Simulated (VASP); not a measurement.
Calculation: PBEsol GGA, VASP's PBE PAW potentials (set 64) (plane waves; VASP).

Input for VASP

### POSCAR
```
Te
1.0
  4.3721153310   0.0000000000   0.0000000000
 -2.1860576655   3.7863626138   0.0000000000
  0.0000000000   0.0000000000   5.9003919099
Te
3
direct
  0.2816188348   0.0000000000   0.1666670000
  1.0000000000   0.2816188348   0.8333330000
  0.7183811652   0.7183811652   0.5000000000
```

INCAR:
```
IBRION  =  2   # conjugate gradients
SYSTEM  =  Te
NSW  =  60
ISMEAR  =  0
LREAL  =  F   # projection in real space or not
PREC  =  Accurate
SIGMA  =  0.05
LCHARG  =  F
ISIF  =  3   # ions, shape and volume
ALGO  =  Normal   # blocked Davidson
EDIFFG  =  -0.02   # ionic stop
EDIFF  =  1E-6   # SCF stop (eV)
LASPH  =  T   # aspherical one-centre terms
LWAVE  =  F
ENCUT  =  400
GGA  =  PS   # PBEsol
LMAXMIX  =  4   # l cut-off of mixed one-centre charges
NELM  =  100   # most electronic steps
```

File KPOINTS:
```
K-points
0
gamma
5 5 4
0 0 0
```

POTCAR, in this order: Te (PBE.64 set). Program: vasp_std.

What VASP printed:

File OUTCAR:
```
 ion  position               nearest neighbor table
   1  0.282  0.000  0.167-   3 2.90   2 2.90   3 3.37   3 3.37   2 3.37   2 3.37
   2  0.000  0.282  0.833-   3 2.90   1 2.90   3 3.37   3 3.37   1 3.37   1 3.37
   3  0.718  0.718  0.500-   2 2.90   1 2.90   1 3.37   2 3.37   2 3.37   1 3.37
  LATTYP: Found a hexagonal cell.
 ALAT       =     4.3721153310
 C/A-ratio  =     1.3495508383
 Subroutine PRICEL returns:
 Original cell was already a primitive cell.
 Subroutine GETGRP returns: Found  6 space group operations
The static configuration has the point symmetry C_2 .
 The point group associated with its full space group is D_3 .
The dynamic configuration has the point symmetry C_2 .
 Subroutine INISYM returns: Found  6 space group operations
 Subroutine IBZKPT returns following result:
 Found     17 irreducible k-points:

 Following reciprocal coordinates:
            Coordinates               Weight
  0.000000  0.000000  0.000000      1.000000
  0.200000 -0.000000  0.000000      6.000000
  0.400000  0.000000  0.000000      6.000000
  0.200000  0.200000  0.000000      6.000000
  0.400000  0.200000  0.000000      6.000000
  0.000000  0.000000  0.250000      2.000000
...
```

OSZICAR:
```
       N       E                     dE             d eps       ncg     rms          rms(c)
DAV:   1     0.640816452801E+02    0.64082E+02   -0.58080E+03   442   0.908E+02
DAV:   2    -0.614204407107E+01   -0.70224E+02   -0.67134E+02   604   0.138E+02
DAV:   3    -0.105106005549E+02   -0.43686E+01   -0.43475E+01   522   0.406E+01
DAV:   4    -0.105888944944E+02   -0.78294E-01   -0.78277E-01   558   0.663E+00
DAV:   5    -0.105903164721E+02   -0.14220E-02   -0.14220E-02   518   0.797E-01    0.133E+01
DAV:   6    -0.105710025458E+02    0.19314E-01   -0.14299E-02   502   0.798E-01    0.834E+00
DAV:   7    -0.105644231480E+02    0.65794E-02   -0.29085E-02   452   0.114E+00    0.266E-01
DAV:   8    -0.105639670810E+02    0.45607E-03   -0.49256E-03   442   0.452E-01    0.119E-01
DAV:   9    -0.105639844880E+02   -0.17407E-04   -0.13500E-04   599   0.902E-02    0.779E-02
DAV:  10    -0.105639865948E+02   -0.21069E-05   -0.13064E-05   508   0.262E-02    0.104E-02
DAV:  11    -0.105639846951E+02    0.18997E-05   -0.51008E-06   457   0.147E-02    0.367E-03
DAV:  12    -0.105639847721E+02   -0.76977E-07   -0.41831E-07   241   0.449E-03
   1 F= -.10563985E+02 E0= -.10563985E+02  d E =-.105640E+02
       N       E                     dE             d eps       ncg     rms          rms(c)
DAV:   1    -0.105678545050E+02   -0.38698E-02   -0.83514E-02   442   0.147E+00    0.268E-01
DAV:   2    -0.105662018356E+02    0.16527E-02   -0.26489E-03   462   0.332E-01    0.161E-01
DAV:   3    -0.105655756744E+02    0.62616E-03   -0.76485E-04   472   0.145E-01    0.579E-02
DAV:   4    -0.105654426771E+02    0.13300E-03   -0.28050E-04   452   0.835E-02    0.120E-01
DAV:   5    -0.105654396761E+02    0.30010E-05   -0.15990E-05   619   0.253E-02    0.299E-02
DAV:   6    -0.105654394362E+02    0.23986E-06   -0.55161E-07   246   0.505E-03
   2 F= -.10565439E+02 E0= -.10565439E+02  d E =-.145466E-02
       N       E                     dE             d eps       ncg     rms          rms(c)
DAV:   1    -0.105658581998E+02   -0.41852E-03   -0.10412E-02   442   0.518E-01    0.960E-02
DAV:   2    -0.105656516636E+02    0.20654E-03   -0.33100E-04   462   0.118E-01    0.561E-02
DAV:   3    -0.105655746514E+02    0.77012E-04   -0.94308E-05   477   0.511E-02    0.208E-02
DAV:   4    -0.105655582236E+02    0.16428E-04   -0.36166E-05   447   0.300E-02    0.428E-02
DAV:   5    -0.105655577850E+02    0.43855E-06   -0.16295E-06   282   0.905E-03
   3 F= -.10565558E+02 E0= -.10565558E+02  d E =-.157301E-02
       N       E                     dE             d eps       ncg     rms          rms(c)
DAV:   1    -0.105668194237E+02   -0.12612E-02   -0.45771E-02   447   0.113E+00    0.231E-01
DAV:   2    -0.105666787236E+02    0.14070E-03   -0.99664E-04   487   0.207E-01    0.611E-02
DAV:   3    -0.105666143690E+02    0.64355E-04   -0.64940E-05   512   0.537E-02    0.407E-02
DAV:   4    -0.105665951621E+02    0.19207E-04   -0.45532E-05   467   0.421E-02    0.871E-03
DAV:   5    -0.105665957236E+02   -0.56143E-06   -0.45180E-06   457   0.131E-02
   4 F= -.10566596E+02 E0= -.10566596E+02  d E =-.103794E-02
       N       E                     dE             d eps       ncg     rms          rms(c)
DAV:   1    -0.105674366211E+02   -0.84146E-03   -0.75753E-02   447   0.145E+00    0.305E-01
DAV:   2    -0.105672036619E+02    0.23296E-03   -0.16497E-03   487   0.266E-01    0.773E-02
DAV:   3    -0.105670961278E+02    0.10753E-03   -0.10965E-04   507   0.697E-02    0.503E-02
DAV:   4    -0.105670658709E+02    0.30257E-04   -0.74883E-05   472   0.539E-02    0.114E-02
DAV:   5    -0.105670667907E+02   -0.91988E-06   -0.73284E-06   462   0.167E-02
   5 F= -.10567067E+02 E0= -.10567067E+02  d E =-.150901E-02
```

OUTCAR:
```
------------------------ aborting loop because EDIFF is reached ----------------------------------------
  FORCE on cell =-STRESS in cart. coord.  units (eV):
  Direction    XX          YY          ZZ          XY          YZ          ZX
  --------------------------------------------------------------------------------------
  Total       -0.0105907     -0.0105907     -0.0132999     -0.0000000      0.0000000      0.0000000
  in kB       -0.1752511     -0.1752511     -0.2200826     -0.0000000      0.0000000      0.0000000
  external PRESSURE =      -0.1901949 kB  Pullay stress =       0.0000000 kB
  volume of cell :       96.82
      direct lattice vectors                 reciprocal lattice vectors
     4.328598859 -0.000000000 -0.000000000     0.231021638  0.133380416 -0.000000000
    -2.164299430  3.748676254  0.000000000     0.000000000  0.266760833 -0.000000000
     0.000000000  0.000000000  5.966908041     0.000000000 -0.000000000  0.167590986
 POSITION                                       TOTAL-FORCE (eV/Angst)
 -----------------------------------------------------------------------------------
      1.21616     -0.00000      0.99449         0.008008     -0.000000     -0.000000
     -0.60808      1.05322      4.97242        -0.004004      0.006935      0.000000
      1.55622      2.69545      2.98345        -0.004004     -0.006935      0.000000
 -----------------------------------------------------------------------------------
    total drift:                               -0.000318      0.000704      0.000036
  FREE ENERGIE OF THE ION-ELECTRON SYSTEM (eV)
  ---------------------------------------------------
  free  energy   TOTEN  =       -10.5670667907 eV

  energy  without entropy=      -10.5670667907  energy(sigma->0) =      -10.56706679

 reached required accuracy - stopping structural energy minimisation
```
(Selected blocks of OUTCAR.)

CONTCAR:
```
Te
   1.00000000000000
     4.3285988594932761   -0.0000000000000000   -0.0000000000000000
    -2.1642994297466380    3.7486762538685943    0.0000000000000000
     0.0000000000000000    0.0000000000000000    5.9669080410884847
  Te
     3
Direct
     0.2809591022881582    0.0000000000000000    0.1666669999999968
     0.0000000000002811    0.2809591022887207    0.8333330000000032
     0.7190408977115607    0.7190408977112793    0.5000000000000000
```

The structure comes from a measured Te entry (P3_221) of the Crystallography Open Database, whose conditions weren't checked. This run relaxes it. Symmetry was kept, so distortions that lower it aren't found. The start is the result of an earlier pass.
